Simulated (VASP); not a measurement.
Calculation: PBE GGA with D3 dispersion (Becke-Johnson damping), VASP's PBE PAW potentials (set 64) (plane waves; VASP).

VASP ran on this input.

KPOINTS:
```
k-points along high-symmetry lines
10
Line-mode
Reciprocal
  0.000000   0.000000   0.000000 ! GAMMA
 -0.000000   0.500000   0.000000 ! M

 -0.000000   0.500000   0.000000 ! M
 -0.333333   0.666667   0.000000 ! K

 -0.333333   0.666667   0.000000 ! K
  0.000000   0.000000   0.000000 ! GAMMA

  0.000000   0.000000   0.000000 ! GAMMA
  0.000000   0.000000   0.500000 ! A

  0.000000   0.000000   0.500000 ! A
 -0.000000   0.500000   0.500000 ! L

 -0.000000   0.500000   0.500000 ! L
 -0.333333   0.666667   0.500000 ! H

 -0.333333   0.666667   0.500000 ! H
  0.000000   0.000000   0.500000 ! A

 -0.000000   0.500000   0.500000 ! L
 -0.000000   0.500000   0.000000 ! M

 -0.333333   0.666667   0.500000 ! H
 -0.333333   0.666667   0.000000 ! K
```

### INCAR
```
SYSTEM = Zn
ENCUT = 520
SIGMA = 0.05
ICHARG = 11   ! fixed density
LASPH = .True.   ! aspherical one-centre terms
LREAL = .False.   ! projection in real space or not
EDIFF = 1E-7   ! SCF stop (eV)
LORBIT = 11
PREC = Accurate
ALGO = Normal   ! blocked Davidson
IVDW = 12   ! D3, Becke-Johnson
ISMEAR = 0   ! Gaussian
LWAVE = .False.
LCHARG = .False.
GGA = PE
NELM = 100   ! most electronic steps
LMAXMIX = 4
```

**POSCAR**
```
Zn
1
    1.3265517075    -2.2976553782     0.0000000000
    1.3265517075     2.2976553782     0.0000000000
    0.0000000000     0.0000000000     4.6521853499
Zn
2
Direct
  0.3333330000   0.6666670000   0.2500000000
  0.6666670000   0.3333330000   0.7500000000
```

POTCAR, in this order: Zn (PBE.64 set). Program: vasp_std. Read from the step before: CHGCAR.

Output of the run:

**OSZICAR**
```
       N       E                     dE             d eps       ncg     rms          rms(c)
DAV:   1     0.963658737117E+02    0.96366E+02   -0.13063E+04  2912   0.245E+03
DAV:   2     0.152558080085E+01   -0.94840E+02   -0.93007E+02  2952   0.303E+02
DAV:   3    -0.113194809978E+01   -0.26575E+01   -0.26537E+01  3576   0.614E+01
DAV:   4    -0.113938748677E+01   -0.74394E-02   -0.74386E-02  3504   0.328E+00
DAV:   5    -0.113939826198E+01   -0.10775E-04   -0.10775E-04  3392   0.102E-01
DAV:   6    -0.113939829587E+01   -0.33896E-07   -0.33787E-07  3480   0.527E-03
   1 F= -.20034903E+01 E0= -.20031738E+01  d E =-.633035E-03
```

### OUTCAR
```
 val. band max:        3.5474929877   @ k =  -0.3333   0.6667   0.2222

 cond. band min:       3.6185934249   @ k =  -0.3333   0.6667   0.1667



 k-point     1 :       0.0000    0.0000    0.0000
  band No.  band energies     occupation
      1      -7.3329      2.00000
      2      -5.1936      2.00000
      3      -4.3929      2.00000
      4      -4.2149      2.00000
      5      -4.2149      2.00000
      6      -4.1402      2.00000
      7      -4.1402      2.00000
      8      -3.8728      2.00000
      9      -3.8728      2.00000
     10      -3.5650      2.00000
     11      -3.5650      2.00000
     12      -0.0666      2.00000
     13       1.3545      2.00000
     14      19.9947      0.00000
     15      20.7870      0.00000
     16      20.7870      0.00000

 k-point     2 :       0.0000    0.0556    0.0000
  band No.  band energies     occupation
      1      -7.2410      2.00000
      2      -5.1556      2.00000
      3      -4.3884      2.00000
      4      -4.2196      2.00000
      5      -4.1925      2.00000
      6      -4.1498      2.00000
      7      -4.1194      2.00000
      8      -3.8920      2.00000
      9      -3.8830      2.00000
     10      -3.6241      2.00000
     11      -3.5624      2.00000
     12       0.0897      2.00000
     13       1.4026      2.00000
     14      19.0631      0.00000
     15      19.8780      0.00000
     16      20.0926      0.00000

 k-point     3 :       0.0000    0.1111    0.0000
  band No.  band energies     occupation
      1      -6.9686      2.00000
      2      -5.0515      2.00000
      3      -4.3862      2.00000
      4      -4.2248      2.00000
      5      -4.1666      2.00000
      6      -4.1275      2.00000
      7      -4.0592      2.00000
      8      -3.9613      2.00000
      9      -3.9113      2.00000
     10      -3.7567      2.00000
     11      -3.5562      2.00000
     12       0.5267      2.00000
     13       1.5529      2.00000
     14      16.4159      0.00000
...
```

The density is held fixed in this step, so its total energy and stress have no physical meaning.

Zn is a metal: the "val. band max" and "cond. band min" above are only the highest filled and lowest empty levels at the sampled k-points, and their separation is no band gap.

The crystal is Zn in the hcp structure. It was relaxed first, which changed the volume by -7 %.
